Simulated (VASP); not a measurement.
# PaGe3 (Pm-3m) in VASP: a series of runs

PaGe3 is run at these levels: PBEsol; tasks: single point.

Everything below comes from runs of VASP 6.6.1. Logs are shortened: lines on timing, memory, paths and dates and some standing lists are left out, and cuts for length are marked.

## (1) The cell of the first run

The structure is cubic, space group Pm-3m (No. 221). Conventional cell: a = 4.408 Å, b = 4.408 Å, c = 4.408 Å, α = 90.00°, β = 90.00°, γ = 90.00°. Within 4.1 Å of Pa (site symmetry m-3m) lie 12 Ge at 3.12 Å. Within 4.1 Å of Ge (site symmetry 4/mmm) lie 4 Pa at 3.12 Å and 8 Ge at 3.12 Å.

## (2) Single point, PBEsol, collinear spin

Input file INCAR:

```
PREC     = Accurate       # precision mode
ENCUT    = 520            # plane-wave cutoff, eV
EDIFF    = 1E-6           # SCF threshold, eV
ISMEAR   = 0              # smearing method
SIGMA    = 0.05           # smearing width, eV
LREAL    = F              # projectors in reciprocal space
LASPH    = T              # aspherical terms in the spheres
NELM     = 150            # most SCF steps
ALGO     = Normal         # electronic algorithm
ISIF     = 2              # what is computed and relaxed
LWAVE    = F              # write WAVECAR
LCHARG   = F              # write CHGCAR
ISPIN    = 2              # spin polarisation
MAGMOM   = 2 0 0 0        # initial moments
LORBIT   = 11             # projections on sites
LMAXMIX  = 6              # l up to which the mixer works
GGA      = PS             # functional
NBANDS   = 40             # bands
```

Input file KPOINTS:

```
Automatic mesh
0
Gamma
  8 8 8
```

Input file POSCAR:

```
PaGe3
1.0
    4.4080431395      0.0000000000      0.0000000000
    0.0000000000      4.4080431395      0.0000000000
    0.0000000000      0.0000000000      4.4080431395
Pa Ge
1 3
Direct
    0.0000000000      0.0000000000      0.0000000000
    0.0000000000      0.5000000000      0.5000000000
    0.5000000000      0.5000000000      0.0000000000
    0.5000000000      0.0000000000      0.5000000000
```

Potentials or basis: VASP PAW PBE potentials, release 64 (Pa, Ge_d).

The run is started by

```
cat potpaw_PBE.64/Pa/POTCAR potpaw_PBE.64/Ge_d/POTCAR > POTCAR
mpirun -np 1 vasp_std > vasp.out
```

OUTCAR:

```text
PREC = Accurate
   ENCUT = 520
   EDIFF = 1E-6
   ISMEAR = 0
   LREAL = F
   LASPH = T
   NELM = 150
   ISIF = 2
   ISPIN = 2
   LORBIT = 11
   GGA = PS

 ion  position               nearest neighbor table
   1  0.000  0.000  0.000-   2 3.12   3 3.12   4 3.12   2 3.12   4 3.12   2 3.12   3 3.12   2 3.12
                             3 3.12   4 3.12   4 3.12   3 3.12
   2  0.000  0.500  0.500-   1 3.12   1 3.12   1 3.12   1 3.12
   3  0.500  0.500  0.000-   1 3.12   1 3.12   1 3.12   1 3.12
   4  0.500  0.000  0.500-   1 3.12   1 3.12   1 3.12   1 3.12

  LATTYP: Found a simple cubic cell.
 ALAT       =     4.4080431395

  Lattice vectors:

 A1 = (   4.4080431395,   0.0000000000,   0.0000000000)
 A2 = (   0.0000000000,   4.4080431395,   0.0000000000)
 A3 = (   0.0000000000,   0.0000000000,   4.4080431395)

Analysis of symmetry for initial positions (statically):
=====================================================================
 Subroutine PRICEL returns:
 Original cell was already a primitive cell.

 Routine SETGRP: Setting up the symmetry group for a
 simple cubic supercell.

 Subroutine GETGRP returns: Found 48 space group operations
 (whereof 48 operations were pure point group operations)
 out of a pool of 48 trial point group operations.

The static configuration has the point symmetry O_h .

Analysis of symmetry for dynamics (positions and initial velocities):
=====================================================================
 Subroutine PRICEL returns:
 Original cell was already a primitive cell.

 Routine SETGRP: Setting up the symmetry group for a
 simple cubic supercell.

 Subroutine GETGRP returns: Found 48 space group operations
 (whereof 48 operations were pure point group operations)
 out of a pool of 48 trial point group operations.

The dynamic configuration has the point symmetry O_h .

Analysis of structural, dynamic, and magnetic symmetry:
=====================================================================
 Subroutine PRICEL returns:
 Original cell was already a primitive cell.

 Routine SETGRP: Setting up the symmetry group for a
 simple cubic supercell.

 Subroutine GETGRP returns: Found 48 space group operations
 (whereof 48 operations were pure point group operations)
 out of a pool of 48 trial point group operations.

The overall configuration has the point symmetry O_h .

 Subroutine INISYM returns: Found 48 space group operations
 (whereof 48 operations are pure point group operations),
 and found     1 'primitive' translations

----------------------------------------------------------------------------------------

                                     Primitive cell

  volume of cell :      85.6520

  direct lattice vectors                    reciprocal lattice vectors
     4.408043140  0.000000000  0.000000000     0.226858034  0.000000000  0.000000000
     0.000000000  4.408043140  0.000000000     0.000000000  0.226858034  0.000000000
     0.000000000  0.000000000  4.408043140     0.000000000  0.000000000  0.226858034

  length of vectors
     4.408043140  4.408043140  4.408043140     0.226858034  0.226858034  0.226858034

  position of ions in fractional coordinates (direct lattice)
     0.000000000  0.000000000  0.000000000
     0.000000000  0.500000000  0.500000000
     0.500000000  0.500000000  0.000000000
     0.500000000  0.000000000  0.500000000

  ion indices of the primitive-cell ions
   primitive index   ion index
                 1           1
                 2           2
                 3           3
                 4           4

----------------------------------------------------------------------------------------

 KPOINTS: Automatic mesh

Automatic generation of k-mesh.
 Grid dimensions read from file:
 generate k-points for:    8    8    8

 Generating k-lattice:

  Cartesian coordinates                     Fractional coordinates (reciprocal lattice)
     0.028357254  0.000000000  0.000000000     0.125000000  0.000000000  0.000000000
     0.000000000  0.028357254  0.000000000     0.000000000  0.125000000  0.000000000
     0.000000000  0.000000000  0.028357254     0.000000000  0.000000000  0.125000000

  Length of vectors
     0.028357254  0.028357254  0.028357254

  Shift w.r.t. Gamma in fractional coordinates (k-lattice)
     0.000000000  0.000000000  0.000000000

 Subroutine IBZKPT returns following result:
 ===========================================

 Found     35 irreducible k-points:

 Following reciprocal coordinates:
            Coordinates               Weight
  0.000000  0.000000  0.000000      1.000000
  0.125000  0.000000  0.000000      6.000000
  0.250000  0.000000  0.000000      6.000000
  0.375000  0.000000  0.000000      6.000000
  0.500000  0.000000  0.000000      3.000000
  0.125000  0.125000  0.000000     12.000000
[... 16 lines left out ...]
  0.375000  0.375000  0.125000     24.000000
  0.500000  0.375000  0.125000     24.000000
 [... further k-points ...]
   k-points           NKPTS =     35   k-points in BZ     NKDIM =     35   number of bands    NBANDS=     40
   number of dos      NEDOS =    301   number of ions     NIONS =      4
   total plane-waves  NPLWV =  46656
   dimension x,y,z NGX =    36 NGY =   36 NGZ =   36
   dimension x,y,z NGXF=    72 NGYF=   72 NGZF=   72
   ions per type =               1   3
   NGX,Y,Z   is equivalent  to a cutoff of  13.58, 13.58, 13.58 a.u.
   NGXF,Y,Z  is equivalent  to a cutoff of  27.15, 27.15, 27.15 a.u.
 SYSTEM =  unknown system
   PREC   = accura    normal or accurate (medium, high low for compatibility)
   ISTART =      0    job   : 0-new  1-cont  2-samecut
   ICHARG =      2    charge: 1-file 2-atom 10-const
   ISPIN  =      2    spin polarized calculation?
   LNONCOLLINEAR =      F non collinear calculations
   LSORBIT =      F    spin-orbit coupling
   LASPH  =      T    aspherical Exc in radial PAW
   ENCUT  =  520.0 eV  38.22 Ry    6.18 a.u.   8.20  8.20  8.20*2*pi/ulx,y,z
   NELM   =    150;   NELMIN=  2; NELMDL= -5     # of ELM steps
   EDIFF  = 0.1E-05   stopping-criterion for ELM
   LREAL  =      F    real-space projection
   EDIFFG = 0.1E-04   stopping-criterion for IOM
   NSW    =      0    number of steps for IOM
   IBRION =     -1    ionic relax: 0-MD 1-quasi-New 2-CG
   NFREE  =      0    steps in history (QN), initial steepest desc. (CG)
   ISIF   =      2    stress and relaxation
   ISYM   =      2    0-nonsym 1-usesym 2-fastsym
   POTIM  = 0.5000    time-step for ionic-motion
   TEBEG  =    0.0;   TEEND  =   0.0 temperature during run
   PSTRESS=    0.0 pullay stress
   NELECT =      55.0000    total number of electrons
   NUPDOWN=      -1.0000    fix difference up-down
   EMIN   =  10.00;   EMAX   =-10.00  energy-range for DOS
   EFERMI =   0.00;   METHOD = LEGACY
   ISMEAR =     0;   SIGMA  =   0.05  broadening in eV -4-tet -1-fermi 0-gaus
   EFERMI_NEDOS =   21; number of points for ismear=-14 and -15
   IALGO  =     38    algorithm
   IMIX   =      4    mixing-type and parameters
     AMIX     =   0.40;   BMIX     =  1.00
     AMIX_MAG =   1.60;   BMIX_MAG =  1.00
  volume/ion in A,a.u.               =      21.41       144.50
  Fermi-wavevector in a.u.,A,eV,Ry     =   1.412375  2.669001 27.140928  1.994802
  Thomas-Fermi vector in A             =   2.534130
   LORBIT       =     11    0 simple, 1 ext, 2 COOP (PROOUT), +10 PAW based schemes
   GGA     = PS    functional components
   LHFCALC =     F    Hartree Fock is set to
   AEXX    =    0.0000 exact exchange contribution
   IVDW    =     0    specifies the selected vdW correction
   LEPSILON=     F    determine dielectric tensor
   LRPA    =     F    only Hartree local field effects (RPA)
 spin polarized calculation
 Gauss-broadening in eV      SIGMA  =   0.05
  energy-cutoff  :      520.00
  volume of cell :       85.65
 maximum number of plane-waves:      2325
 NGX is ok and might be reduce to    36
   NGX = 17   NGY = 17   NGZ = 17

 number of electron      55.0000044 magnetization       0.0013087

 number of electron      55.0000044 magnetization      -0.0009616

 Free energy of the ion-electron system (eV)
  ---------------------------------------------------
  ext. energy  EPLUGINS =         0.00000000
  ---------------------------------------------------
  free energy    TOTEN  =       -26.70255980 eV

  energy without entropy =      -26.70070084  energy(sigma->0) =      -26.70163032

 E-fermi :   7.9588     XC(G=0): -11.4407

 val. band max:        7.9389332450   @ k =   0.3750   0.3750   0.0000
 cond. band min:       7.9648565902   @ k =   0.5000   0.3750   0.0000
 fundamental gap:      0.0259233452
 Fermi energy:         7.9588325968

 spin component 1

 k-point     1 :       0.0000    0.0000    0.0000
  band No.  band energies     occupation
      1     -34.1852      1.00000
      2     -16.4127      1.00000
      3     -16.3895      1.00000
      4     -16.3895      1.00000
      5     -16.3895      1.00000
      6     -16.3534      1.00000
[... 31 lines left out ...]
     38      10.2708      0.00000
     39      11.7840      0.00000
[... 964 lines left out ...]
     38      11.7901      0.00000
     39      12.6913      0.00000

 [... further k-points ...]

 spin component 2

 k-point     1 :       0.0000    0.0000    0.0000
  band No.  band energies     occupation
      1     -34.1858      1.00000
      2     -16.4127      1.00000
      3     -16.3895      1.00000
      4     -16.3895      1.00000
      5     -16.3895      1.00000
      6     -16.3534      1.00000
[... 31 lines left out ...]
     38      10.2705      0.00000
     39      11.7835      0.00000
[... 964 lines left out ...]
     38      11.7899      0.00000
     39      12.6912      0.00000

 [... further k-points ...]

 [bands above 39 left out]

------------------------ aborting loop because EDIFF is reached ----------------------------------------

  FORCE on cell =-STRESS in cart. coord.  units (eV):
  Direction    XX          YY          ZZ          XY          YZ          ZX
  --------------------------------------------------------------------------------------
  -------------------------------------------------------------------------------------
  Total       -6.2368944     -6.2368944     -6.2368944      0.0000000      0.0000000     -0.0000000
  in kB     -116.6652365   -116.6652365   -116.6652365      0.0000000      0.0000000     -0.0000000
  external PRESSURE =    -116.6652365 kB  Pullay stress =       0.0000000 kB

 VOLUME and BASIS-vectors are now :
 -----------------------------------------------------------------------------
  energy-cutoff  :      520.00
  volume of cell :       85.65
      direct lattice vectors                 reciprocal lattice vectors
     4.408043140  0.000000000  0.000000000     0.226858034  0.000000000  0.000000000
     0.000000000  4.408043140  0.000000000     0.000000000  0.226858034  0.000000000
     0.000000000  0.000000000  4.408043140     0.000000000  0.000000000  0.226858034

 POSITION                                       TOTAL-FORCE (eV/Angst)
 -----------------------------------------------------------------------------------
      0.00000      0.00000      0.00000         0.000000      0.000000      0.000000
      0.00000      2.20402      2.20402         0.000000      0.000000      0.000000
      2.20402      2.20402      0.00000         0.000000      0.000000      0.000000
      2.20402      0.00000      2.20402         0.000000      0.000000      0.000000
 -----------------------------------------------------------------------------------
    total drift:                                0.000000      0.000000      0.000000

  FREE ENERGIE OF THE ION-ELECTRON SYSTEM (eV)
  ---------------------------------------------------
  free  energy   TOTEN  =       -26.7025598045 eV

  energy  without entropy=      -26.7007008448  energy(sigma->0) =      -26.70163032

 total charge

# of ion       s       p       d       f       tot
--------------------------------------------------
    1        2.128   5.867   1.124   1.413  10.532
    2        1.192   1.047  10.007   0.000  12.246
    3        1.192   1.047  10.007   0.000  12.246
    4        1.192   1.047  10.007   0.000  12.246
--------------------------------------------------
tot          5.704   9.007  31.146   1.413  47.271

 magnetization (x)

# of ion       s       p       d       f       tot
--------------------------------------------------
    1        0.000   0.000   0.000  -0.000  -0.000
    2        0.000  -0.000   0.000   0.000  -0.000
    3        0.000  -0.000   0.000   0.000  -0.000
    4        0.000  -0.000   0.000   0.000  -0.000
--------------------------------------------------
tot          0.000  -0.000   0.000  -0.000  -0.000
```

Wall time 2.3 min (1 thread of AMD EPYC 9R45 (Zen 5), shared host); peak memory 0.34 GiB.

Results:

* Free energy: -26.7026 eV
* Pressure: -11.7 GPa
* Net moment: 0.00 μB per cell
* Valence electrons inside the program's atomic spheres: Pa 10.53; Ge 12.25

Caveat: the cell stands under tension; the PAW data sets were made with another functional, which shifts forces and pressure a little; spin-orbit coupling is left out, which moves the levels of the heavy elements.

## (3) Single point, PBEsol, collinear spin

This run uses another cell than the first one, of 18.70 Å³/atom.

Input file INCAR:

```
ALGO     = Normal         # electronic algorithm
EDIFF    = 1E-7           # SCF threshold, eV
ENCUT    = 520            # plane-wave cutoff, eV
GGA      = PS             # functional
ISIF     = 2              # what is computed and relaxed
ISMEAR   = 0              # smearing method
ISPIN    = 2              # spin polarisation
LASPH    = True           # aspherical terms in the spheres
LCHARG   = False          # write CHGCAR
LMAXMIX  = 6              # l up to which the mixer works
LORBIT   = 11             # projections on sites
LREAL    = False          # projectors in reciprocal space
LWAVE    = False          # write WAVECAR
MAGMOM   = 0.05 0 0 0     # initial moments
NBANDS   = 40             # bands
NELM     = 150            # most SCF steps
PREC     = Accurate       # precision mode
SIGMA    = 0.05           # smearing width, eV
```

Input file KPOINTS:

```
k-points
0
Gamma
  8 8 8
```

Input file POSCAR:

```
PaGe3
1.0
    4.2134487679      0.0000000000      0.0000000000
    0.0000000000      4.2134487679      0.0000000000
    0.0000000000      0.0000000000      4.2134487679
Pa Ge
1 3
Direct
    0.0000000000      0.0000000000      0.0000000000
    0.0000000000      0.5000000000      0.5000000000
    0.5000000000      0.5000000000      0.0000000000
    0.5000000000      0.0000000000      0.5000000000
```

Potentials or basis: VASP PAW PBE potentials, release 64 (Pa, Ge_d).

The run is started by

```
cat potpaw_PBE.64/Pa/POTCAR potpaw_PBE.64/Ge_d/POTCAR > POTCAR
mpirun -np 1 vasp_std > vasp.out
```

Wall time 92 s (1 thread of AMD EPYC 9R45 (Zen 5), shared host); peak memory 0.29 GiB.

The run converged. Its results:

```yaml
Free_energy: -27.1472 eV
Pressure: 0.1 GPa
Net_moment: 0.00 μB per cell
Valence_electrons_inside_the_program's_atomic_spheres: Pa 10.82; Ge 12.37
```

Levels at points of the mesh, in eV from the Fermi level:
Spin up:
| k point | band 26 | band 27 | band 28 | band 29 | band 30 | band 31 |
| --- | --- | --- | --- | --- | --- | --- |
| (0.00, 0.00, 0.00) | -0.49 | -0.49 | -0.49 | 1.25 | 1.62 | 1.62 |
| (0.50, 0.00, 0.00) | -0.81 | -0.81 | 0.01 | 0.52 | 1.05 | 1.38 |
| (0.50, 0.50, 0.00) | -0.97 | -0.97 | -0.27 | -0.27 | 1.07 | 1.07 |
| (0.50, 0.50, 0.50) | -2.51 | 0.86 | 0.86 | 0.86 | 1.21 | 1.21 |
Spin down:
```csv
k point,band 24,band 25,band 26,band 27,band 28,band 29,band 30,band 31,band 32,band 33
"(0.00, 0.00, 0.00)",-3.00,-3.00,-0.49,-0.49,-0.49,1.25,1.62,1.62,1.62,1.93
"(0.50, 0.00, 0.00)",-3.70,-3.22,-0.81,-0.81,0.01,0.52,1.05,1.38,1.38,2.01
"(0.50, 0.50, 0.00)",-2.41,-2.41,-0.97,-0.97,-0.27,-0.27,1.07,1.07,1.28,1.47
"(0.50, 0.50, 0.50)",-2.51,-2.51,-2.51,0.86,0.86,0.86,1.21,1.21,1.21,1.64
```

Caveat: the PAW data sets were made with another functional, which shifts forces and pressure a little; spin-orbit coupling is left out, which moves the levels of the heavy elements.

(Part 1 of 2 ends here.)
